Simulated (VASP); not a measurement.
# YCu (Fm-3m) in VASP: a series of runs

Aim: see how the results for YCu move with the level of theory and the settings. Levels: RPBE, revPBE, BLYP, AM05, PW91. Tasks: band structure.

All numbers are computed with VASP 6.6.1; they aren't measurements. Logs are shortened: lines on timing, memory, paths and dates and some standing lists are left out, and cuts for length are marked.

### Step 1. The structure

It takes space group Fm-3m (No. 225, cubic). The conventional cell has a = 5.756 Å, b = 5.756 Å, c = 5.756 Å, α = 90.00°, β = 90.00°, γ = 90.00°. Around Y (site symmetry m-3m) lie 6 Cu at 2.88 Å. Cu (site symmetry m-3m) is surrounded by 6 Y at 2.88 Å.

The cell was built by a generator and needn't be a form met in nature.

### Step 2. Band structure, RPBE

Input file POSCAR:

```
YCu
1.0
    0.0000000000      2.8780000000      2.8780000000
    2.8780000000      0.0000000000      2.8780000000
    2.8780000000      2.8780000000      0.0000000000
Y Cu
1 1
Direct
    0.5000000000      0.5000000000      0.5000000000
    0.0000000000      0.0000000000      0.0000000000
```

Input file INCAR.step1:

```
  ALGO = Normal
  EDIFF = 1E-7
  ENCUT = 520
  GGA = RP
  ISIF = 2
  ISMEAR = -1
  LASPH = T
  LCHARG = T
  LMAXMIX = 4
  LREAL = F
  LWAVE = F
  NELM = 60
  PREC = Accurate
  SIGMA = 0.05
```

Input file KPOINTS.step1:

```
k-points
0
Gamma
  8 8 8
```

Input file INCAR.step2:

```
  ALGO = Normal
  EDIFF = 1E-7
  ENCUT = 520
  GGA = RP
  ICHARG = 11
  ISIF = 2
  ISMEAR = 0
  LASPH = T
  LCHARG = F
  LMAXMIX = 4
  LREAL = F
  LWAVE = F
  NELM = 60
  PREC = Accurate
  SIGMA = 0.05
```

Input file KPOINTS.step2:

```
path GXWKGLUWLK,UX
20
line-mode
reciprocal
 0.0000000000  0.0000000000  0.0000000000  G
 0.5000000000  0.0000000000  0.5000000000  X

 0.5000000000  0.0000000000  0.5000000000  X
 0.5000000000  0.2500000000  0.7500000000  W

 0.5000000000  0.2500000000  0.7500000000  W
 0.3750000000  0.3750000000  0.7500000000  K

 0.3750000000  0.3750000000  0.7500000000  K
 0.0000000000  0.0000000000  0.0000000000  G

 0.0000000000  0.0000000000  0.0000000000  G
 0.5000000000  0.5000000000  0.5000000000  L

 0.5000000000  0.5000000000  0.5000000000  L
 0.6250000000  0.2500000000  0.6250000000  U

 0.6250000000  0.2500000000  0.6250000000  U
 0.5000000000  0.2500000000  0.7500000000  W

 0.5000000000  0.2500000000  0.7500000000  W
 0.5000000000  0.5000000000  0.5000000000  L

 0.5000000000  0.5000000000  0.5000000000  L
 0.3750000000  0.3750000000  0.7500000000  K

 0.6250000000  0.2500000000  0.6250000000  U
 0.5000000000  0.0000000000  0.5000000000  X
```

Potentials or basis: VASP PAW PBE potentials, release 64 (Y_sv, Cu).

On the command line:

```bash
cat potpaw_PBE.64/Y_sv/POTCAR potpaw_PBE.64/Cu/POTCAR > POTCAR
cp INCAR.step1 INCAR
cp KPOINTS.step1 KPOINTS
mpirun -np 1 vasp_std > vasp.out
cp INCAR.step2 INCAR
cp KPOINTS.step2 KPOINTS
mpirun -np 1 vasp_std > vasp.out
```

OUTCAR:

```text
EDIFF = 1E-7
   ENCUT = 520
   GGA = RP
   ICHARG = 11
   ISIF = 2
   ISMEAR = 0
   LASPH = T
   LREAL = F
   NELM = 60
   PREC = Accurate

 ion  position               nearest neighbor table
   1  0.500  0.500  0.500-   2 2.88   2 2.88   2 2.88   2 2.88   2 2.88   2 2.88
   2  0.000  0.000  0.000-   1 2.88   1 2.88   1 2.88   1 2.88   1 2.88   1 2.88

  LATTYP: Found a face centered cubic cell.
 ALAT       =     5.7560000000

  Lattice vectors:

 A1 = (   0.0000000000,   2.8780000000,   2.8780000000)
 A2 = (   2.8780000000,   0.0000000000,   2.8780000000)
 A3 = (   2.8780000000,   2.8780000000,   0.0000000000)

Analysis of symmetry for initial positions (statically):
=====================================================================
 Subroutine PRICEL returns:
 Original cell was already a primitive cell.

 Routine SETGRP: Setting up the symmetry group for a
 face centered cubic supercell.

 Subroutine GETGRP returns: Found 48 space group operations
 (whereof 48 operations were pure point group operations)
 out of a pool of 48 trial point group operations.

The static configuration has the point symmetry O_h .

Analysis of symmetry for dynamics (positions and initial velocities):
=====================================================================
 Subroutine PRICEL returns:
 Original cell was already a primitive cell.

 Routine SETGRP: Setting up the symmetry group for a
 face centered cubic supercell.

 Subroutine GETGRP returns: Found 48 space group operations
 (whereof 48 operations were pure point group operations)
 out of a pool of 48 trial point group operations.

The dynamic configuration has the point symmetry O_h .

 Subroutine INISYM returns: Found 48 space group operations
 (whereof 48 operations are pure point group operations),
 and found     1 'primitive' translations

----------------------------------------------------------------------------------------

                                     Primitive cell

  volume of cell :      47.6763

  direct lattice vectors                    reciprocal lattice vectors
     0.000000000  2.878000000  2.878000000    -0.173731758  0.173731758  0.173731758
     2.878000000  0.000000000  2.878000000     0.173731758 -0.173731758  0.173731758
     2.878000000  2.878000000  0.000000000     0.173731758  0.173731758 -0.173731758

  length of vectors
     4.070106633  4.070106633  4.070106633     0.300912232  0.300912232  0.300912232

  position of ions in fractional coordinates (direct lattice)
     0.500000000  0.500000000  0.500000000
[... 84 lines left out ...]
   NUPDOWN=      -1.0000    fix difference up-down
   EMIN   =  10.00;   EMAX   =-10.00  energy-range for DOS
   EFERMI =   0.00;   METHOD = LEGACY
   ISMEAR =     0;   SIGMA  =   0.05  broadening in eV -4-tet -1-fermi 0-gaus
   EFERMI_NEDOS =   21; number of points for ismear=-14 and -15
   IALGO  =     38    algorithm
   IMIX   =      4    mixing-type and parameters
     AMIX     =   0.40;   BMIX     =  1.00
     AMIX_MAG =   1.60;   BMIX_MAG =  1.00
  volume/ion in A,a.u.               =      23.84       160.87
  Fermi-wavevector in a.u.,A,eV,Ry     =   1.265071  2.390638 21.774831  1.600405
  Thomas-Fermi vector in A             =   2.398343
   LORBIT       =      0    0 simple, 1 ext, 2 COOP (PROOUT), +10 PAW based schemes
   GGA     = RP    functional components
   LHFCALC =     F    Hartree Fock is set to
   AEXX    =    0.0000 exact exchange contribution
   IVDW    =     0    specifies the selected vdW correction
   LEPSILON=     F    determine dielectric tensor
   LRPA    =     F    only Hartree local field effects (RPA)
 non-spin polarized calculation
 Gauss-broadening in eV      SIGMA  =   0.05
  energy-cutoff  :      520.00
  volume of cell :       47.68
 maximum number of plane-waves:      1307

 number of electron      21.9999996 magnetization

 Free energy of the ion-electron system (eV)
  ---------------------------------------------------
  ext. energy  EPLUGINS =         0.00000000
  ---------------------------------------------------
  free energy    TOTEN  =        -9.22846153 eV

  energy without entropy =       -9.22382888  energy(sigma->0) =       -9.22614520

 E-fermi :   3.7735     XC(G=0):  -9.9071

 val. band max:        3.7714333617   @ k =   0.4868   0.2632   0.7500
 cond. band min:       3.7735991548   @ k =   0.6053   0.2895   0.6053
 fundamental gap:      0.0021657931
 Fermi energy:         3.7734727842

 k-point     1 :       0.0000    0.0000    0.0000
  band No.  band energies     occupation
      1     -39.0645      2.00000
      2     -18.9574      2.00000
      3     -18.9574      2.00000
      4     -18.9574      2.00000
      5      -2.0691      2.00000
      6       0.4273      2.00000
      7       0.4273      2.00000
      8       0.5610      2.00000
      9       0.5610      2.00000
     10       0.5610      2.00000
     11       5.9743      0.00000
     12       5.9743      0.00000
     13       5.9743      0.00000
     14       7.2316      0.00000
[... 401 lines left out ...]
      2     -19.1128      2.00000
      3     -19.0212      2.00000
      4     -19.0201      2.00000
      5       0.2029      2.00000
      6       0.3297      2.00000
      7       0.5940      2.00000
      8       0.8477      2.00000
      9       0.9474      2.00000
     10       0.9571      2.00000
     11       3.5334      2.00000
     12       4.5497      0.00000
     13       6.9108      0.00000
     14       7.3669      0.00000
     15       8.0868      0.00000

 [... further k-points ...]

------------------------ aborting loop because EDIFF is reached ----------------------------------------

  FORCE on cell =-STRESS in cart. coord.  units (eV):
  Direction    XX          YY          ZZ          XY          YZ          ZX
  --------------------------------------------------------------------------------------
  -------------------------------------------------------------------------------------
  Total       -0.6322448     -0.6322448     -0.6322448      0.0000000      0.0000000     -0.0000000
  in kB      -21.2467972    -21.2467972    -21.2467972      0.0000000      0.0000000     -0.0000000
  external PRESSURE =     -21.2467972 kB  Pullay stress =       0.0000000 kB

 VOLUME and BASIS-vectors are now :
 -----------------------------------------------------------------------------
  energy-cutoff  :      520.00
  volume of cell :       47.68
      direct lattice vectors                 reciprocal lattice vectors
     0.000000000  2.878000000  2.878000000    -0.173731758  0.173731758  0.173731758
     2.878000000  0.000000000  2.878000000     0.173731758 -0.173731758  0.173731758
     2.878000000  2.878000000  0.000000000     0.173731758  0.173731758 -0.173731758

 POSITION                                       TOTAL-FORCE (eV/Angst)
 -----------------------------------------------------------------------------------
      2.87800      2.87800      2.87800        -0.000000      0.000000      0.000000
      0.00000      0.00000      0.00000         0.000000     -0.000000     -0.000000
 -----------------------------------------------------------------------------------
    total drift:                               -0.000000      0.000000      0.000000

  FREE ENERGIE OF THE ION-ELECTRON SYSTEM (eV)
  ---------------------------------------------------
  free  energy   TOTEN  =        -9.2284615280 eV

  energy  without entropy=       -9.2238288804  energy(sigma->0) =       -9.22614520
```

OSZICAR.step1:

```text
N       E                     dE             d eps       ncg     rms          rms(c)
DAV:   1     0.125223774183E+03    0.12522E+03   -0.11261E+04   886   0.174E+03
DAV:   2    -0.270590470343E+01   -0.12793E+03   -0.12442E+03   914   0.339E+02
DAV:   3    -0.100384174370E+02   -0.73325E+01   -0.72658E+01  1496   0.735E+01
DAV:   4    -0.104433419518E+02   -0.40492E+00   -0.40439E+00  1119   0.117E+01
DAV:   5    -0.104615869649E+02   -0.18245E-01   -0.18221E-01  1386   0.260E+00    0.316E+01
DAV:   6    -0.106825245546E+02   -0.22094E+00   -0.20521E+01   886   0.915E+01    0.170E+01
DAV:   7    -0.959658235478E+01    0.10859E+01   -0.86667E+00   899   0.495E+01    0.137E+01
DAV:   8    -0.947767023833E+01    0.11891E+00   -0.10699E+00  1445   0.162E+01    0.199E+00
DAV:   9    -0.948130288483E+01   -0.36326E-02   -0.18045E-02  1047   0.116E+00    0.216E+00
DAV:  10    -0.946578451871E+01    0.15518E-01   -0.59323E-02  1166   0.390E+00    0.834E-01
DAV:  11    -0.946532955395E+01    0.45496E-03   -0.73231E-03  1281   0.873E-01    0.413E-01
DAV:  12    -0.946540845920E+01   -0.78905E-04   -0.35742E-04  1359   0.239E-01    0.283E-01
DAV:  13    -0.946534274914E+01    0.65710E-04   -0.82448E-04  1193   0.548E-01    0.992E-02
DAV:  14    -0.946534182784E+01    0.92130E-06   -0.48041E-05  1594   0.836E-02    0.581E-02
DAV:  15    -0.946534456419E+01   -0.27364E-05   -0.15437E-05  1584   0.350E-02    0.246E-02
DAV:  16    -0.946534579655E+01   -0.12324E-05   -0.36400E-06  1113   0.166E-02    0.806E-03
DAV:  17    -0.946534604982E+01   -0.25327E-06   -0.11268E-06  1301   0.160E-02    0.202E-03
DAV:  18    -0.946534611312E+01   -0.63298E-07   -0.50092E-08   519   0.435E-03
   1 F= -.94653461E+01 E0= -.94551294E+01  d E =-.204335E-01
```

Run time: 2 min. Hardware: 1 thread of Intel Xeon Platinum 8488C (Sapphire Rapids), shared host; peak memory 0.31 GiB.

Results:

| Item | Value |
| --- | --- |
| Band gap along the path | none (metal or under the smearing width) |

Levels at the corners of the path, in eV from the Fermi level:
```
point  band 7  band 8  band 9  band 10  band 11  band 12  band 13  band 14  band 15
    Γ   -3.52   -3.39   -3.39    -3.39     2.03     2.03     2.03     3.28     3.28
    X   -3.36   -3.10   -2.99    -2.99    -0.42     0.64     3.37     3.37     4.04
    X   -3.36   -3.10   -2.99    -2.99    -0.42     0.64     3.37     3.37     4.04
    W   -3.35   -3.26   -2.99    -2.68    -0.14    -0.14     0.43     4.15     4.22
    W   -3.35   -3.26   -2.99    -2.68    -0.14    -0.14     0.43     4.17     4.22
    K   -3.24   -3.13   -3.03    -2.87    -0.35    -0.34     1.57     2.95     3.72
    K   -3.24   -3.13   -3.03    -2.87    -0.35    -0.34     1.57     2.95     3.72
    Γ   -3.52   -3.39   -3.39    -3.39     2.03     2.03     2.03     3.28     3.28
    Γ   -3.52   -3.39   -3.39    -3.39     2.03     2.03     2.03     3.28     3.28
    L   -3.18   -3.05   -3.05    -2.58    -2.08     0.40     0.40     3.60     3.60
    L   -3.18   -3.05   -3.05    -2.58    -2.08     0.40     0.40     3.60     3.60
    U   -3.24   -3.13   -3.03    -2.87    -0.35    -0.34     1.57     2.95     3.72
    U   -3.24   -3.13   -3.03    -2.87    -0.35    -0.34     1.57     2.95     3.72
    W   -3.35   -3.26   -2.99    -2.68    -0.14    -0.14     0.43     4.14     4.22
    W   -3.35   -3.26   -2.99    -2.68    -0.14    -0.14     0.43     4.15     4.22
    L   -3.18   -3.05   -3.05    -2.58    -2.08     0.40     0.40     3.60     3.60
    L   -3.18   -3.05   -3.05    -2.58    -2.08     0.40     0.40     3.60     3.60
    K   -3.24   -3.13   -3.03    -2.87    -0.35    -0.34     1.57     2.95     3.72
    U   -3.24   -3.13   -3.03    -2.87    -0.35    -0.34     1.57     2.95     3.72
    X   -3.36   -3.10   -2.99    -2.99    -0.42     0.64     3.37     3.37     4.04
```

Caveat: the log is that of the step along the path at fixed density, whose energy, stress, charges and moments have no meaning; the PAW data sets were made with another functional, which shifts forces and pressure a little.

### Step 3. Band structure, revPBE

POSCAR is that of step 2.

INCAR.step1: that of step 2 with these lines changed.

```diff
@@ -3,3 +3,3 @@
   ENCUT = 520
-  GGA = RP
+  GGA = RE
   ISIF = 2
```

KPOINTS.step1 is that of step 2.

INCAR.step2: that of step 2 with these lines changed.

```diff
@@ -3,3 +3,3 @@
   ENCUT = 520
-  GGA = RP
+  GGA = RE
   ICHARG = 11
```

KPOINTS.step2 is that of step 2.

Potentials or basis: VASP PAW PBE potentials, release 64 (Y_sv, Cu).

On the command line:

```bash
cat potpaw_PBE.64/Y_sv/POTCAR potpaw_PBE.64/Cu/POTCAR > POTCAR
cp INCAR.step1 INCAR
cp KPOINTS.step1 KPOINTS
mpirun -np 1 vasp_std > vasp.out
cp INCAR.step2 INCAR
cp KPOINTS.step2 KPOINTS
mpirun -np 1 vasp_std > vasp.out
```

Run time: 2 min. Hardware: 1 thread of Intel Xeon Platinum 8488C (Sapphire Rapids), shared host; peak memory 0.31 GiB.

The run converged. Its results:

```yaml
Band_gap_along_the_path: none (metal or under the smearing width)
```

Levels at the corners of the path, in eV from the Fermi level:
| point | band 7 | band 8 | band 9 | band 10 | band 11 | band 12 | band 13 | band 14 | band 15 |
| --- | --- | --- | --- | --- | --- | --- | --- | --- | --- |
| Γ | -3.52 | -3.39 | -3.39 | -3.39 | 2.02 | 2.02 | 2.02 | 3.28 | 3.28 |
| X | -3.37 | -3.11 | -2.99 | -2.99 | -0.41 | 0.64 | 3.37 | 3.37 | 4.04 |
| X | -3.37 | -3.11 | -2.99 | -2.99 | -0.41 | 0.64 | 3.37 | 3.37 | 4.04 |
| W | -3.36 | -3.26 | -2.99 | -2.69 | -0.14 | -0.14 | 0.43 | 4.15 | 4.22 |
| W | -3.36 | -3.26 | -2.99 | -2.69 | -0.14 | -0.14 | 0.43 | 4.16 | 4.22 |
| K | -3.24 | -3.13 | -3.03 | -2.87 | -0.35 | -0.33 | 1.57 | 2.95 | 3.71 |
| K | -3.24 | -3.13 | -3.03 | -2.87 | -0.35 | -0.33 | 1.57 | 2.95 | 3.71 |
| Γ | -3.52 | -3.39 | -3.39 | -3.39 | 2.02 | 2.02 | 2.02 | 3.28 | 3.28 |
| Γ | -3.52 | -3.39 | -3.39 | -3.39 | 2.02 | 2.02 | 2.02 | 3.28 | 3.28 |
| L | -3.18 | -3.05 | -3.05 | -2.58 | -2.08 | 0.39 | 0.39 | 3.59 | 3.59 |
| L | -3.18 | -3.05 | -3.05 | -2.58 | -2.08 | 0.39 | 0.39 | 3.59 | 3.59 |
| U | -3.24 | -3.13 | -3.03 | -2.87 | -0.35 | -0.33 | 1.57 | 2.95 | 3.71 |
| U | -3.24 | -3.13 | -3.03 | -2.87 | -0.35 | -0.33 | 1.57 | 2.95 | 3.71 |
| W | -3.36 | -3.26 | -2.99 | -2.69 | -0.14 | -0.14 | 0.43 | 4.13 | 4.22 |
| W | -3.36 | -3.26 | -2.99 | -2.69 | -0.14 | -0.14 | 0.43 | 4.14 | 4.22 |
| L | -3.18 | -3.05 | -3.05 | -2.58 | -2.08 | 0.39 | 0.39 | 3.59 | 3.59 |
| L | -3.18 | -3.05 | -3.05 | -2.58 | -2.08 | 0.39 | 0.39 | 3.59 | 3.59 |
| K | -3.24 | -3.13 | -3.03 | -2.87 | -0.35 | -0.33 | 1.57 | 2.95 | 3.71 |
| U | -3.24 | -3.13 | -3.03 | -2.87 | -0.35 | -0.33 | 1.57 | 2.95 | 3.71 |
| X | -3.37 | -3.11 | -2.99 | -2.99 | -0.41 | 0.64 | 3.37 | 3.37 | 4.04 |

Caveat: the log is that of the step along the path at fixed density, whose energy, stress, charges and moments have no meaning; the PAW data sets were made with another functional, which shifts forces and pressure a little.

### Step 4. Band structure, BLYP

POSCAR is that of step 3.

INCAR.step1: that of step 3 with these lines changed.

```diff
@@ -1 +1,5 @@
+  AGGAC = 1.0
+  AGGAX = 1.0
+  ALDAC = 0.0
+  ALDAX = 1.0
   ALGO = Normal
@@ -3,3 +7,3 @@
   ENCUT = 520
-  GGA = RE
+  GGA = B5
   ISIF = 2
```

KPOINTS.step1 is that of step 3.

INCAR.step2: that of step 3 with these lines changed.

```diff
@@ -1 +1,5 @@
+  AGGAC = 1.0
+  AGGAX = 1.0
+  ALDAC = 0.0
+  ALDAX = 1.0
   ALGO = Normal
@@ -3,3 +7,3 @@
   ENCUT = 520
-  GGA = RE
+  GGA = B5
   ICHARG = 11
```

KPOINTS.step2 is that of step 3.

On the command line:

```bash
cat potpaw_PBE.64/Y_sv/POTCAR potpaw_PBE.64/Cu/POTCAR > POTCAR
cp INCAR.step1 INCAR
cp KPOINTS.step1 KPOINTS
mpirun -np 1 vasp_std > vasp.out
cp INCAR.step2 INCAR
cp KPOINTS.step2 KPOINTS
mpirun -np 1 vasp_std > vasp.out
```

It took 2.1 min on 1 thread of Intel Xeon Platinum 8488C (Sapphire Rapids), shared host; peak memory 0.31 GiB.

Results (log left out):

- Band gap along the path: none (metal or under the smearing width)

Levels at the corners of the path, in eV from the Fermi level:
| point | band 9 | band 10 | band 11 | band 12 | band 13 | band 14 |
| --- | --- | --- | --- | --- | --- | --- |
| Γ | -3.54 | -3.54 | 1.91 | 1.91 | 1.91 | 3.13 |
| X | -3.15 | -3.15 | -0.26 | 0.62 | 3.36 | 3.36 |
| X | -3.15 | -3.15 | -0.26 | 0.62 | 3.36 | 3.36 |
| W | -3.15 | -2.85 | -0.08 | -0.08 | 0.34 | 3.90 |
| W | -3.15 | -2.85 | -0.08 | -0.08 | 0.34 | 3.91 |
| K | -3.19 | -3.04 | -0.34 | -0.24 | 1.45 | 2.86 |
| K | -3.19 | -3.04 | -0.34 | -0.24 | 1.45 | 2.86 |
| Γ | -3.54 | -3.54 | 1.91 | 1.91 | 1.91 | 3.13 |
| Γ | -3.54 | -3.54 | 1.91 | 1.91 | 1.91 | 3.13 |
| L | -3.21 | -2.52 | -2.20 | 0.26 | 0.26 | 3.38 |
| L | -3.21 | -2.52 | -2.20 | 0.26 | 0.26 | 3.38 |
| U | -3.19 | -3.04 | -0.34 | -0.24 | 1.45 | 2.86 |
| U | -3.19 | -3.04 | -0.34 | -0.24 | 1.45 | 2.86 |
| W | -3.15 | -2.85 | -0.08 | -0.08 | 0.34 | 3.90 |
| W | -3.15 | -2.85 | -0.08 | -0.08 | 0.34 | 3.91 |
| L | -3.21 | -2.52 | -2.20 | 0.26 | 0.26 | 3.38 |
| L | -3.21 | -2.52 | -2.20 | 0.26 | 0.26 | 3.38 |
| K | -3.19 | -3.04 | -0.34 | -0.24 | 1.45 | 2.86 |
| U | -3.19 | -3.04 | -0.34 | -0.24 | 1.45 | 2.86 |
| X | -3.15 | -3.15 | -0.26 | 0.62 | 3.36 | 3.36 |

Caveat: the log is that of the step along the path at fixed density, whose energy, stress, charges and moments have no meaning; the PAW data sets were made with another functional, which shifts forces and pressure a little.

(Continued in part 2 of 2.)
